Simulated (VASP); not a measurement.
Input:

```yaml
crystal:
  lattice:
    - [4.08557, 0.00000, 0.00000]
    - [-2.04278, 3.53821, 0.00000]
    - [0.00000, 0.00000, 22.81141]
  atoms:
    - { symbol: In, position: [0.66667, 0.33333, 0.43811] }
    - { symbol: In, position: [0.66667, 0.33333, 0.56189] }
    - { symbol: Se, position: [0.33333, 0.66667, 0.38206] }
    - { symbol: Se, position: [0.33333, 0.66667, 0.61794] }
```

Calculation: PBE GGA, VASP's PBE PAW potentials (set 64) (plane waves; VASP). Numerical set-up: 400 eV cut-off, Gaussian smearing of 0.050 eV, potentials In_d Se.

The cell holds a wide vacuum, so values per volume refer to the whole cell. Unless said otherwise, spin-orbit coupling is left out, though it shifts the bands of the heavy elements here.

**Question.** Give the energies of bands 13 to 22 at the high-symmetry points, in eV from the valence-band maximum.

**Answer.** 
```
band      Γ      M      K
----  -----  -----  -----
13    -5.26  -5.51  -5.38
14    -3.01  -4.74  -4.58
15    -0.59  -2.44  -3.03
16    -0.59  -1.57  -2.73
17    -0.51  -1.53  -1.72
18    -0.51  -1.41  -1.27
19    -0.07  -0.92  -1.07
20     1.39   2.16   2.59
21     2.61   2.26   2.94
22     4.87   4.16   4.00
```

The gap is indirect, 1.39 eV, from the valence maximum at K-Γ at 0.76 to the conduction minimum at Γ.

The cell is a sheet with vacuum, built from a generated structure.
